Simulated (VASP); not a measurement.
# SnTe in VASP: how settings move the PBE single point, part 2 of 2

VASP 6.6.1, plane waves, PAW; reference level PBE. The steps go on from the part before.

## Step 5: Altered input 3

INCAR

```
SIGMA = 0.020000
EDIFF = 1.00e-07
GGA = PE
PREC = Accurate
IBRION = -1
ISIF = 2
ISMEAR = -1
NBANDS = 17
NELM = 120
NSW = 0
LASPH = .TRUE.
LCHARG = .FALSE.
LWAVE = .FALSE.
LREAL = .FALSE.
LMAXMIX = 4
ENCUT = 450
```

KPOINTS

```
KPOINTS created by Atomic Simulation Environment
0
Gamma
8 8 8
0 0 0
```

POSCAR

```
Sn Te
 1.0000000000000000
     0.0000000000000000    3.0936504350999998    3.2004528642999999
     3.0936504350999998    0.0000000000000000    3.2004528642999999
     3.0936504350999998    3.0936504350999998    0.0000000000000000
 Sn  Te
   1   1
Cartesian
  0.0000000000000000  0.0000000000000000  0.0000000000000000
  3.0936504350999998  3.0936504350999998  3.2004528642999994
```

Launch:

```bash
mpirun -np 1 vasp_std
```

Standard output, without the iteration lines:

```text
POSCAR found type information on POSCAR SnTe
 POSCAR found :  2 types and       2 ions
 LDA part: xc-table for (Slater+PW92), standard interpolation
 POSCAR, INCAR and KPOINTS ok, starting setup
 FFT: planning ... GRIDC
 FFT: planning ... GRID_SOFT
 FFT: planning ... GRID
 WAVECAR not read
 entering main loop
```

OSZICAR:

```text
N       E                     dE             d eps       ncg     rms          rms(c)
DAV:   1     0.123857542364E+03    0.12386E+03   -0.88571E+03  2019   0.124E+03
DAV:   2     0.362227614164E+01   -0.12024E+03   -0.11706E+03  2121   0.320E+02
DAV:   3    -0.722681378728E+01   -0.10849E+02   -0.10787E+02  2502   0.873E+01
DAV:   4    -0.753171461645E+01   -0.30490E+00   -0.30469E+00  2443   0.154E+01
DAV:   5    -0.754377595546E+01   -0.12061E-01   -0.12061E-01  2908   0.294E+00    0.508E+00
DAV:   6    -0.749680683128E+01    0.46969E-01   -0.10542E-01  2677   0.221E+00    0.315E+00
DAV:   7    -0.749802957518E+01   -0.12227E-02   -0.50820E-02  2468   0.113E+00    0.722E-01
DAV:   8    -0.749794797252E+01    0.81603E-04   -0.75231E-03  2579   0.693E-01    0.187E-01
DAV:   9    -0.749807486969E+01   -0.12690E-03   -0.60556E-04  2703   0.251E-01    0.412E-02
DAV:  10    -0.749806256359E+01    0.12306E-04   -0.11093E-04  2690   0.952E-02    0.151E-02
DAV:  11    -0.749806696248E+01   -0.43989E-05   -0.36277E-05  2508   0.512E-02    0.214E-02
DAV:  12    -0.749806658762E+01    0.37486E-06   -0.35080E-06  2569   0.175E-02    0.684E-03
DAV:  13    -0.749806578733E+01    0.80029E-06   -0.13355E-06  2275   0.961E-03    0.136E-02
DAV:  14    -0.749806614555E+01   -0.35822E-06   -0.41069E-07  2371   0.444E-03    0.165E-03
DAV:  15    -0.749806622724E+01   -0.81688E-07   -0.31220E-08  1157   0.861E-04
   1 F= -.74980662E+01 E0= -.74980609E+01  d E =-.106053E-04
```

Parts of OUTCAR:

```text
k-points           NKPTS =     59   k-points in BZ     NKDIM =     59   number of bands    NBANDS=     17

   NELECT =      20.0000    total number of electrons

   dimension x,y,z NGX =    32 NGY =   32 NGZ =   30
   dimension x,y,z NGXF=    64 NGYF=   64 NGZF=   60

  energy-cutoff  :      450.00
  volume of cell :       61.26
      direct lattice vectors                 reciprocal lattice vectors
     0.000000000  3.093650435  3.200452864    -0.161621363  0.161621363  0.156227891
     3.093650435  0.000000000  3.200452864     0.161621363 -0.161621363  0.156227891
     3.093650435  3.093650435  0.000000000     0.161621363  0.161621363 -0.156227891

 k-points in reciprocal lattice and weights: KPOINTS created by Atomic Simulation Env
   0.00000000  0.00000000  0.00000000       0.002
   0.12500000 -0.00000000  0.00000000       0.016
   0.25000000 -0.00000000  0.00000000       0.016
   0.37500000  0.00000000  0.00000000       0.016
   0.50000000 -0.00000000  0.00000000       0.008
   0.12500000  0.12500000  0.00000000       0.004
   0.25000000  0.12500000  0.00000000       0.016
   0.37500000  0.12500000  0.00000000       0.016
[... 51 more k-points ...]

 E-fermi :   7.2867

 k-point     1 :       0.0000    0.0000    0.0000
  band No.  band energies     occupation
      1     -14.6995      2.00000
      2     -14.6893      2.00000
      3     -14.6893      2.00000
      4     -14.6888      2.00000
      5     -14.6812      2.00000
      6      -5.7450      2.00000
      7       2.6409      2.00000
      8       4.8976      2.00000
      9       4.8976      2.00000
     10       5.2633      2.00000
     11      10.0787      0.00000
     12      10.9033      0.00000
     13      10.9033      0.00000
     14      11.7763      0.00000
     15      12.0227      0.00000
     16      12.0227      0.00000
     17      13.7204      0.00000

 k-point     2 :       0.1250   -0.0000    0.0000
  band No.  band energies     occupation
      1     -14.6999      2.00000
      2     -14.6900      2.00000
      3     -14.6889      2.00000
      4     -14.6881      2.00000
      5     -14.6803      2.00000
      6      -5.6091      2.00000
      7       1.8594      2.00000
      8       4.9404      2.00000
      9       5.1242      2.00000
     10       5.5969      2.00000
     11       9.4564      0.00000
     12      10.1526      0.00000
     13      10.1989      0.00000
     14      11.8774      0.00000
     15      12.2162      0.00000
     16      12.3325      0.00000
     17      14.6440      0.00000

[... the tables of k-points 3 to 59 left out ...]

  Total        1.9447949      1.9447949      0.2017551      0.0000000     -0.0000000      0.0000000
  in kB       50.8628242     50.8628242      5.2765638      0.0000000     -0.0000000      0.0000000
  external PRESSURE =      35.6674041 kB  Pullay stress =       0.0000000 kB

 POSITION                                       TOTAL-FORCE (eV/Angst)
 -----------------------------------------------------------------------------------
      0.00000      0.00000      0.00000        -0.000000     -0.000000      0.000000
      3.09365      3.09365      3.20045         0.000000      0.000000      0.000000
 -----------------------------------------------------------------------------------
    total drift:                                0.000000     -0.000000     -0.000000

  FREE ENERGIE OF THE ION-ELECTRON SYSTEM (eV)
  ---------------------------------------------------
  free  energy   TOTEN  =        -7.4980662272 eV

  energy  without entropy=       -7.4980556219  energy(sigma->0) =       -7.49806092
```

Run time: 39 s. Hardware: 1 MPI rank of Intel Xeon Platinum 8488C, shared host; peak memory 0.21 GiB.

Changed: LMAXMIX = 4, ENCUT = 450. VASP runs to the end. Against the reference the energy moves by -0.1 meV/atom.

## Step 6: Altered input 4

INCAR

```
ENCUT = 520.000000
SIGMA = 0.020000
EDIFF = 1.00e-07
GGA = PE
PREC = Accurate
IBRION = -1
ISIF = 2
ISMEAR = -1
NBANDS = 17
NSW = 0
LASPH = .TRUE.
LCHARG = .FALSE.
LWAVE = .FALSE.
LREAL = .FALSE.
NELM = 92
ISPIN = 2
MAGMOM = 1.0
```

KPOINTS

```
KPOINTS created by Atomic Simulation Environment
0
Gamma
8 8 8
0 0 0
```

POSCAR

```
Sn Te
 1.0000000000000000
     0.0000000000000000    3.0936504350999998    3.2004528642999999
     3.0936504350999998    0.0000000000000000    3.2004528642999999
     3.0936504350999998    3.0936504350999998    0.0000000000000000
 Sn  Te
   1   1
Cartesian
  0.0000000000000000  0.0000000000000000  0.0000000000000000
  3.0936504350999998  3.0936504350999998  3.2004528642999994
```

Launch:

```bash
mpirun -np 1 vasp_std
```

Standard output, without the iteration lines:

```text
POSCAR found type information on POSCAR SnTe
 POSCAR found :  2 types and       2 ions
 -----------------------------------------------------------------------------
|                                                                             |
|     EEEEEEE  RRRRRR   RRRRRR   OOOOOOO  RRRRRR      ###     ###     ###     |
|     E        R     R  R     R  O     O  R     R     ###     ###     ###     |
|     E        R     R  R     R  O     O  R     R     ###     ###     ###     |
|     EEEEE    RRRRRR   RRRRRR   O     O  RRRRRR       #       #       #      |
|     E        R   R    R   R    O     O  R   R                               |
|     E        R    R   R    R   O     O  R    R      ###     ###     ###     |
|     EEEEEEE  R     R  R     R  OOOOOOO  R     R     ###     ###     ###     |
|                                                                             |
|     ERROR: You have set 1 value(s) for MAGMOM; however for                  |
|     spin-polarized calculations (ISPIN=2), MAGMOM has to be a list of       |
|     NIONS values. NIONS=2 in your calculation.                              |
|                                                                             |
|       ---->  I REFUSE TO CONTINUE WITH THIS SICK JOB ... BYE!!! <----       |
|                                                                             |
 -----------------------------------------------------------------------------

1
```

Wall time 0.9 s (1 MPI rank of Intel Xeon Platinum 8488C, shared host).

Changed: ISPIN = 2, MAGMOM = 1. Nothing is computed: VASP stops while setting up. Its message: «ERROR: You have set 1 value(s) for MAGMOM; however for spin-polarized calculations (ISPIN=2), MAGMOM has to be a list of NIONS values. NIONS=2 in your calculation. ---->  I REFUSE TO CONTINUE WITH THIS SICK JOB ... BYE!!! <----
»

MAGMOM must hold one value for every ion, and it holds fewer.

Fix: give one moment for each atom.

## Step 7: All runs together

This closing draws on all 2 parts.

| run | changed | ending | energy change (meV/atom) | pressure (GPa) | gap on the mesh (eV; negative: overlap) | electronic steps | time | usable |
| --- | --- | --- | --- | --- | --- | --- | --- | --- |
| ref. | – | converged | 0 | 3.5 | 0.24 | 15 | 66 s | yes |
| 1 | ISMEAR = 2, SIGMA = 0.3 | converged | 0.0 | 3.6 | 0.24 | 15 | 54 s | no |
| 2 | ISYM = 1, EDIFF = 1e-06, NELMIN = 8, NELM = 91 | converged | 0.0 | 3.5 | 0.24 | 12 | 49 s | yes |
| 3 | LMAXMIX = 4, ENCUT = 450 | converged | -0.1 | 3.6 | 0.24 | 15 | 39 s | yes |
| 4 | ISPIN = 2, MAGMOM = 1 | refused | – | – | – | – | 0.9 s | no |

What this shows: Of 4 altered inputs, 1 gave no result, 1 ended normally on a faulty or unsound input, 2 gave usable results. Among the usable ones with comparable energies, «LMAXMIX = 4, ENCUT = 450» moves the energy most, by -0.1 meV/atom.
